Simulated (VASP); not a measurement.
# InRh2 (Fm-3m) in VASP: further runs

The runs below take InRh2 through relaxation of cell and atoms, single point, with PBE, MS2.

Program: VASP 6.6.1. These are calculated values, not measurements. Logs are shortened: lines on timing, memory, paths and dates and some standing lists are left out, and cuts for length are marked.

### Step 1. The crystal as given

Symmetry: Fm-3m, No. 225, cubic system. The conventional cell has a = 5.781 Å, b = 5.781 Å, c = 5.781 Å, α = 90.00°, β = 90.00°, γ = 90.00°. Around In (site symmetry m-3m) lie 8 Rh at 2.50 Å. Around Rh (site symmetry -43m) lie 4 In at 2.50 Å.

The cell was built by a generator and needn't be a form met in nature.

### Step 2. Relaxation of cell and atoms, PBE

INCAR

```
SYSTEM = InRh2
PREC = Accurate
ENCUT = 600
EDIFF = 1E-6
ISMEAR = 1
SIGMA = 0.2
LREAL = .False.
LASPH = .True.
NELM = 80
ALGO = Normal
ISIF = 3
LWAVE = .False.
LCHARG = .False.
GGA = PE
IBRION = 2
NSW = 40
EDIFFG = -0.02
```

KPOINTS

```
regular mesh
0
Gamma
  8 8 8
  0 0 0
```

POSCAR

```
InRh2
1.0
    0.0000000000      2.8907046600      2.8907046600
    2.8907046600      0.0000000000      2.8907046600
    2.8907046600      2.8907046600      0.0000000000
In Rh
1 2
Direct
    0.0000000000      0.0000000000      0.0000000000
    0.2500000000      0.2500000000      0.2500000000
    0.7500000000      0.7500000000      0.7500000000
```

Potentials or basis: VASP PAW PBE potentials, release 64 (In_d, Rh_pv).

Command:

```
$ cat potpaw_PBE.64/In_d/POTCAR potpaw_PBE.64/Rh_pv/POTCAR > POTCAR
$ mpirun -np 1 vasp_std > vasp.out
```

OUTCAR:

```text
SYSTEM = InRh2
   PREC = Accurate
   ENCUT = 600
   EDIFF = 1E-6
   ISMEAR = 1
   LREAL = .False.
   LASPH = .True.
   NELM = 80
   ISIF = 3
   GGA = PE
   IBRION = 2
   NSW = 40
   EDIFFG = -0.02

 ion  position               nearest neighbor table
   1  0.000  0.000  0.000-   3 2.50   3 2.50   3 2.50   2 2.50   3 2.50   2 2.50   2 2.50   2 2.50

   2  0.250  0.250  0.250-   1 2.50   1 2.50   1 2.50   1 2.50   3 2.89   3 2.89   3 2.89   3 2.89
                             3 2.89   3 2.89
   3  0.750  0.750  0.750-   1 2.50   1 2.50   1 2.50   1 2.50   2 2.89   2 2.89   2 2.89   2 2.89
                             2 2.89   2 2.89

  LATTYP: Found a face centered cubic cell.
 ALAT       =     5.7814093200

  Lattice vectors:

 A1 = (   0.0000000000,   2.8907046600,   2.8907046600)
 A2 = (   2.8907046600,   0.0000000000,   2.8907046600)
 A3 = (   2.8907046600,   2.8907046600,   0.0000000000)

Analysis of symmetry for initial positions (statically):
=====================================================================
 Subroutine PRICEL returns:
 Original cell was already a primitive cell.

 Routine SETGRP: Setting up the symmetry group for a
 face centered cubic supercell.

 Subroutine GETGRP returns: Found 48 space group operations
 (whereof 48 operations were pure point group operations)
 out of a pool of 48 trial point group operations.

The static configuration has the point symmetry O_h .

Analysis of symmetry for dynamics (positions and initial velocities):
=====================================================================
 Subroutine PRICEL returns:
 Original cell was already a primitive cell.

 Routine SETGRP: Setting up the symmetry group for a
 face centered cubic supercell.

 Subroutine GETGRP returns: Found 48 space group operations
 (whereof 48 operations were pure point group operations)
 out of a pool of 48 trial point group operations.

The dynamic configuration has the point symmetry O_h .

 Subroutine INISYM returns: Found 48 space group operations
 (whereof 48 operations are pure point group operations),
 and found     1 'primitive' translations

----------------------------------------------------------------------------------------

                                     Primitive cell

  volume of cell :      48.3105

  direct lattice vectors                    reciprocal lattice vectors
     0.000000000  2.890704660  2.890704660    -0.172968206  0.172968206  0.172968206
     2.890704660  0.000000000  2.890704660     0.172968206 -0.172968206  0.172968206
     2.890704660  2.890704660  0.000000000     0.172968206  0.172968206 -0.172968206

  length of vectors
     4.088073735  4.088073735  4.088073735     0.299589721  0.299589721  0.299589721

  position of ions in fractional coordinates (direct lattice)
     0.000000000  0.000000000  0.000000000
     0.250000000  0.250000000  0.250000000
     0.750000000  0.750000000  0.750000000

  ion indices of the primitive-cell ions
   primitive index   ion index
                 1           1
                 2           2
                 3           3

----------------------------------------------------------------------------------------

 KPOINTS: regular mesh

Automatic generation of k-mesh.
 Grid dimensions read from file:
 generate k-points for:    8    8    8

 Generating k-lattice:

  Cartesian coordinates                     Fractional coordinates (reciprocal lattice)
    -0.021621026  0.021621026  0.021621026     0.125000000  0.000000000  0.000000000
     0.021621026 -0.021621026  0.021621026     0.000000000  0.125000000  0.000000000
     0.021621026  0.021621026 -0.021621026     0.000000000  0.000000000  0.125000000

  Length of vectors
     0.037448715  0.037448715  0.037448715

  Shift w.r.t. Gamma in fractional coordinates (k-lattice)
     0.000000000  0.000000000  0.000000000

 Subroutine IBZKPT returns following result:
 ===========================================

 Found     29 irreducible k-points:

 Following reciprocal coordinates:
            Coordinates               Weight
  0.000000  0.000000  0.000000      1.000000
  0.125000  0.000000  0.000000      8.000000
  0.250000  0.000000  0.000000      8.000000
  0.375000  0.000000  0.000000      8.000000
  0.500000  0.000000  0.000000      4.000000
  0.125000  0.125000  0.000000      6.000000
[... 16 lines left out ...]
  0.500000  0.250000  0.125000     48.000000
 -0.375000  0.250000  0.125000     24.000000
 [... further k-points ...]
   k-points           NKPTS =     29   k-points in BZ     NKDIM =     29   number of bands    NBANDS=     25
   number of dos      NEDOS =    301   number of ions     NIONS =      3
   total plane-waves  NPLWV =  46656
   dimension x,y,z NGX =    36 NGY =   36 NGZ =   36
   dimension x,y,z NGXF=    72 NGYF=   72 NGZF=   72
   ions per type =               1   2
   NGX,Y,Z   is equivalent  to a cutoff of  14.64, 14.64, 14.64 a.u.
   NGXF,Y,Z  is equivalent  to a cutoff of  29.28, 29.28, 29.28 a.u.
 SYSTEM =  InRh2
   PREC   = accura    normal or accurate (medium, high low for compatibility)
   ISTART =      0    job   : 0-new  1-cont  2-samecut
   ICHARG =      2    charge: 1-file 2-atom 10-const
   ISPIN  =      1    spin polarized calculation?
   LNONCOLLINEAR =      F non collinear calculations
   LSORBIT =      F    spin-orbit coupling
   LASPH  =      T    aspherical Exc in radial PAW
   ENCUT  =  600.0 eV  44.10 Ry    6.64 a.u.   8.16  8.16  8.16*2*pi/ulx,y,z
   NELM   =     80;   NELMIN=  2; NELMDL= -5     # of ELM steps
   EDIFF  = 0.1E-05   stopping-criterion for ELM
   LREAL  =      F    real-space projection
   EDIFFG = -.2E-01   stopping-criterion for IOM
   NSW    =     40    number of steps for IOM
   IBRION =      2    ionic relax: 0-MD 1-quasi-New 2-CG
   NFREE  =      1    steps in history (QN), initial steepest desc. (CG)
   ISIF   =      3    stress and relaxation
   ISYM   =      2    0-nonsym 1-usesym 2-fastsym
   POTIM  = 0.5000    time-step for ionic-motion
   TEBEG  =    0.0;   TEEND  =   0.0 temperature during run
   PSTRESS=    0.0 pullay stress
   NELECT =      43.0000    total number of electrons
   NUPDOWN=      -1.0000    fix difference up-down
   EMIN   =  10.00;   EMAX   =-10.00  energy-range for DOS
   EFERMI =   0.00;   METHOD = LEGACY
   ISMEAR =     1;   SIGMA  =   0.20  broadening in eV -4-tet -1-fermi 0-gaus
   EFERMI_NEDOS =   21; number of points for ismear=-14 and -15
   IALGO  =     38    algorithm
   IMIX   =      4    mixing-type and parameters
     AMIX     =   0.40;   BMIX     =  1.00
     AMIX_MAG =   1.60;   BMIX_MAG =  1.00
  volume/ion in A,a.u.               =      16.10       108.67
  Fermi-wavevector in a.u.,A,eV,Ry     =   1.574770  2.975885 33.741115  2.479902
  Thomas-Fermi vector in A             =   2.675855
   LORBIT       =      0    0 simple, 1 ext, 2 COOP (PROOUT), +10 PAW based schemes
   GGA     = PE    functional components
   LHFCALC =     F    Hartree Fock is set to
   AEXX    =    0.0000 exact exchange contribution
   IVDW    =     0    specifies the selected vdW correction
   LEPSILON=     F    determine dielectric tensor
   LRPA    =     F    only Hartree local field effects (RPA)
 conjugate gradient relaxation of ions
 non-spin polarized calculation
 Methfessel and Paxton  Order N= 1 SIGMA  =   0.20
  energy-cutoff  :      600.00
  volume of cell :       48.31
 maximum number of plane-waves:      1639
 NGX is ok and might be reduce to    36
   NGX = 17   NGY = 17   NGZ = 17

--------------------------------------- Ionic step        1  -------------------------------------------

 number of electron      42.9999998 magnetization

 Free energy of the ion-electron system (eV)
  ---------------------------------------------------
  ext. energy  EPLUGINS =         0.00000000
  ---------------------------------------------------
  free energy    TOTEN  =       -15.31599662 eV

  energy without entropy =      -15.31772846  energy(sigma->0) =      -15.31657390

 E-fermi :  10.0085     XC(G=0): -12.7013

 val. band max:        9.9984476660   @ k =   0.1250   0.0000   0.0000
 cond. band min:      10.0259851548   @ k =   0.5000   0.0000   0.0000
 fundamental gap:      0.0275374887
 Fermi energy:        10.0084585761

 k-point     1 :       0.0000    0.0000    0.0000
  band No.  band energies     occupation
      1     -35.5731      2.00000
      2     -35.5731      2.00000
      3     -35.5731      2.00000
      4     -35.4112      2.00000
      5     -35.4112      2.00000
      6     -35.4112      2.00000
[... 17 lines left out ...]
     24      17.9117      0.00000
     25      17.9117      0.00000
[... 777 lines left out ...]
 POSITION                                       TOTAL-FORCE (eV/Angst)
 -----------------------------------------------------------------------------------
      0.00000      0.00000      0.00000        -0.000000      0.000000     -0.000000
      1.53149      1.53149      1.53149        -0.000000     -0.000000     -0.000000
      4.59446      4.59446      4.59446         0.000000      0.000000      0.000000
 -----------------------------------------------------------------------------------
    total drift:                                0.000000      0.000000      0.000000

  FREE ENERGIE OF THE ION-ELECTRON SYSTEM (eV)
  ---------------------------------------------------
  free  energy   TOTEN  =       -16.0921371427 eV

  energy  without entropy=      -16.0929604990  energy(sigma->0) =      -16.09241159

--------------------------------------- Ionic step        5  -------------------------------------------

 number of electron      42.9999999 magnetization

 Free energy of the ion-electron system (eV)
  ---------------------------------------------------
  ext. energy  EPLUGINS =         0.00000000
  ---------------------------------------------------
  free energy    TOTEN  =       -16.09237395 eV

  energy without entropy =      -16.09319305  energy(sigma->0) =      -16.09264698

 E-fermi :   7.6091     XC(G=0): -11.7157

 val. band max:        7.6057340616   @ k =   0.3750   0.3750   0.0000
 cond. band min:       7.6298467424   @ k =   0.2500   0.2500   0.0000
 fundamental gap:      0.0241126808
 Fermi energy:         7.6091263609

 k-point     1 :       0.0000    0.0000    0.0000
  band No.  band energies     occupation
      1     -37.7009      2.00000
      2     -37.7009      2.00000
      3     -37.7009      2.00000
      4     -37.6164      2.00000
      5     -37.6164      2.00000
      6     -37.6164      2.00000
[... 17 lines left out ...]
     24      14.6081      0.00000
     25      14.6081      0.00000
[... 666 lines left out ...]
 POSITION                                       TOTAL-FORCE (eV/Angst)
 -----------------------------------------------------------------------------------
      0.00000      0.00000      0.00000        -0.000000     -0.000000     -0.000000
      1.52976      1.52976      1.52976        -0.000000      0.000000      0.000000
      4.58929      4.58929      4.58929         0.000000     -0.000000     -0.000000
 -----------------------------------------------------------------------------------
    total drift:                                0.000000      0.000000      0.000000

  FREE ENERGIE OF THE ION-ELECTRON SYSTEM (eV)
  ---------------------------------------------------
  free  energy   TOTEN  =       -16.0923739492 eV

  energy  without entropy=      -16.0931930508  energy(sigma->0) =      -16.09264698

 reached required accuracy - stopping structural energy minimisation
```

Run time: 8 min. Hardware: 1 thread of AMD EPYC, shared host; peak memory 0.2 GiB.

Results:

| Property | Result |
| --- | --- |
| Free energy | -16.0924 eV |
| Relaxed volume | 19.09 Å³/atom |
| Relaxed cell | a = 4.327 Å, b = 4.327 Å, c = 4.327 Å, α = 60.00°, β = 60.00°, γ = 60.00° |
| Space group after relaxing (to 0.05 Å) | Fm-3m (No. 225) |
| Energy gained by relaxing | 258.8 meV/atom |
| Ionic steps | 5 |
| Pressure after relaxing | 0.0 GPa |
| Band gap on the k mesh | none (metal or under the smearing width) |

The path:
```csv
step,energy change (eV),largest force (eV/Å),pressure (GPa),volume (Å³)
1,0.0000,0.0000,32.91,48.31
2,0.4937,0.0000,-17.05,75.33
3,-0.7728,0.0000,-1.55,58.02
4,-0.7761,0.0000,-0.40,57.47
5,-0.7764,0.0000,0.02,57.28
```

Final structure:
```xyz
3
Lattice="0.0000 3.0595 3.0595 3.0595 0.0000 3.0595 3.0595 3.0595 0.0000" Properties=species:S:1:pos:R:3 pbc="T T T"
In    0.0000    0.0000    0.0000
Rh    1.5298    1.5298    1.5298
Rh    4.5893    4.5893    4.5893
```

Levels at points of the mesh, in eV from the Fermi level:
| k point | band 20 | band 21 | band 22 | band 23 | band 24 | band 25 |
| --- | --- | --- | --- | --- | --- | --- |
| (0.00, 0.00, 0.00) | 0.05 | 0.83 | 0.83 | 6.61 | 7.00 | 7.00 |
| (0.50, 0.00, 0.00) | -0.90 | -0.79 | -0.79 | -0.04 | 6.13 | 6.13 |
| (0.50, 0.50, 0.00) | -0.60 | -0.01 | 0.77 | 1.44 | 1.44 | 1.92 |

Caveat: the volume moved by over 15 % at a fixed basis, so the end points are rough.

### Step 3. Single point, MS2 (cell strained at random at fixed volume)

run.py

```python
from ase import Atoms
from ase.calculators.vasp import Vasp
from ase.dft.bandgap import bandgap

atoms = Atoms(
    ['In', 'Rh', 'Rh'],
    cell=[[0.038924, 2.961498, 2.848919], [2.959741, 0.049931, 2.837912], [2.94953, 2.94028, 0.060142]],
    scaled_positions=[[0.0, 0.0, 0.0], [0.25, 0.25, 0.25], [0.75, 0.75, 0.75]],
    pbc=True,
)
calc = Vasp(
    directory='calc',
    xc='ms2',
    pp='PBE',
    setups='materialsproject',
    prec='Accurate',
    encut=520,
    ediff=1e-06,
    ismear=0,
    sigma=0.01,
    lreal=False,
    lasph=True,
    nelm=80,
    algo='Normal',
    isif=2,
    lwave=False,
    lcharg=False,
    lmixtau=True,
    kpts=[8, 8, 8],
    gamma=True,
    nbands=28,
)
atoms.calc = calc

print('energy (eV):', atoms.get_potential_energy())
print('free energy (eV):', atoms.get_potential_energy(force_consistent=True))
print('forces (eV/A):')
print(atoms.get_forces())
print('stress (eV/A^3, Voigt):', atoms.get_stress())
print('Fermi level (eV):', calc.get_fermi_level())
gap, top, bottom = bandgap(calc)
print('band gap (eV):', gap, 'from (spin, k, band)', top, 'to', bottom)
```

Potentials or basis: VASP PAW PBE potentials, release 64 (In_d, Rh_pv).

Command:

```
$ python run.py
```

Log:

```text
energy (eV): -8.74215578
free energy (eV): -8.74219049
forces (eV/A):
[[ 0.          0.          0.        ]
 [-0.49723251 -0.33582169 -0.17346897]
 [ 0.49723251  0.33582169  0.17346897]]
stress (eV/A^3, Voigt): [-0.16581836 -0.16586495 -0.18136591  0.02186557  0.01466451  0.0086366 ]
Fermi level (eV): 9.88496997
band gap (eV): 0.0 from (spin, k, band) (None, None, None) to (None, None, None)
```

OUTCAR:

```text
ENCUT = 520.000000
   EDIFF = 1.00e-06
   METAGGA = MS2
   PREC = Accurate
   ISIF = 2
   ISMEAR = 0
   NELM = 80
[... 976 lines left out ...]
      0.00000      0.00000      0.00000         0.000000      0.000000      0.000000
      1.48705      1.48793      1.43674        -0.497233     -0.335822     -0.173469
      4.46115      4.46378      4.31023         0.497233      0.335822      0.173469
 -----------------------------------------------------------------------------------
    total drift:                                0.000000     -0.000000      0.000000

  FREE ENERGIE OF THE ION-ELECTRON SYSTEM (eV)
  ---------------------------------------------------
  free  energy   TOTEN  =        -8.7421904931 eV

  energy  without entropy=       -8.7421210700  energy(sigma->0) =       -8.74215578
```

INCAR:

```text
ENCUT = 520.000000
SIGMA = 0.010000
EDIFF = 1.00e-06
ALGO = Normal
METAGGA = MS2
PREC = Accurate
ISIF = 2
ISMEAR = 0
NBANDS = 28
NELM = 80
LASPH = .TRUE.
LCHARG = .FALSE.
LWAVE = .FALSE.
LMIXTAU = .TRUE.
LREAL = .FALSE.
```

Wall time 55 min (1 thread of AMD EPYC, shared host); peak memory 0.39 GiB.

Results:

```
Free energy            : -8.7422 eV
Pressure               : 27.4 GPa
Largest force          : 0.625 eV/Å
Band gap on the k mesh : none (metal or under the smearing width)
```

Forces in eV/Å, atoms in the order of the input:
```
In   0.000  0.000  0.000
Rh  -0.497 -0.336 -0.173
Rh   0.497  0.336  0.173
```

Levels at points of the mesh, in eV from the Fermi level:
```
           k point  band 18  band 19  band 20  band 21  band 22  band 23  band 24  band 25  band 26  band 27
(0.00, 0.00, 0.00)    -0.11     0.05     0.06     1.19     1.48     7.30     7.79     8.00     8.18     9.12
(0.50, 0.00, 0.00)    -1.45    -1.41    -1.24    -1.05    -1.00    -0.07     7.11     7.43     8.95     9.67
(0.00, 0.50, 0.00)    -1.46    -1.42    -1.23    -1.05    -1.00    -0.03     7.09     7.37     8.95     9.59
(0.50, 0.50, 0.00)    -1.56    -0.67    -0.64    -0.25     1.06     1.07     1.23     3.17     7.56     8.58
(0.00, 0.00, 0.50)    -1.49    -1.39    -1.22    -1.06    -0.99     0.01     7.10     7.31     9.06     9.53
(0.50, 0.00, 0.50)    -1.59    -0.98    -0.80    -0.09     1.31     1.32     1.64     2.44     8.11     8.99
(0.00, 0.50, 0.50)    -1.59    -1.00    -0.82    -0.08     1.27     1.34     1.74     2.38     8.11     9.07
(0.50, 0.50, 0.50)    -1.44    -1.39    -1.24    -1.02    -1.01    -0.20     7.34     7.60     9.27     9.78
```

Caveat: the PAW data sets were made with another functional, which shifts forces and pressure a little.

### Step 4. For comparison

An earlier run on the cell as given: functional PBE; potentials or basis VASP PAW PBE potentials, release 64 (In_d, Rh_pv); cutoff 520 eV; k mesh 8 × 8 × 8; occupations fermi-dirac, width 0.05 eV; no spin polarisation.

* Pressure: 33.0 GPa
* Band gap on the k mesh: none (metal or under the smearing width)

### Step 5. Overview

| task | level | cell | cutoff (eV) | smearing | gap on the mesh (eV) | pressure (GPa) |
| --- | --- | --- | --- | --- | --- | --- |
| relaxation of cell and atoms | PBE | relaxed | 600 | methfessel-paxton 0.2 eV | none | 0.0 |
| single point | MS2 | cell strained at random at fixed volume | 520 | gaussian 0.01 eV | none | 27.4 |
| single point | PBE | as given | 520 | fermi-dirac 0.05 eV | none | 33.0 |

Alike in all rows: potentials or basis VASP PAW PBE potentials, release 64 (In_d, Rh_pv); no spin polarisation; k mesh 8 × 8 × 8.

Caveats: the volume moved by over 15 % at a fixed basis, so the end points are rough (some runs); the PAW data sets were made with another functional, which shifts forces and pressure a little (some runs); the pressure on the cell as given is tens of GPa (some runs).

Total energies depend on the potentials used, so only differences within one code and one set of settings carry meaning.
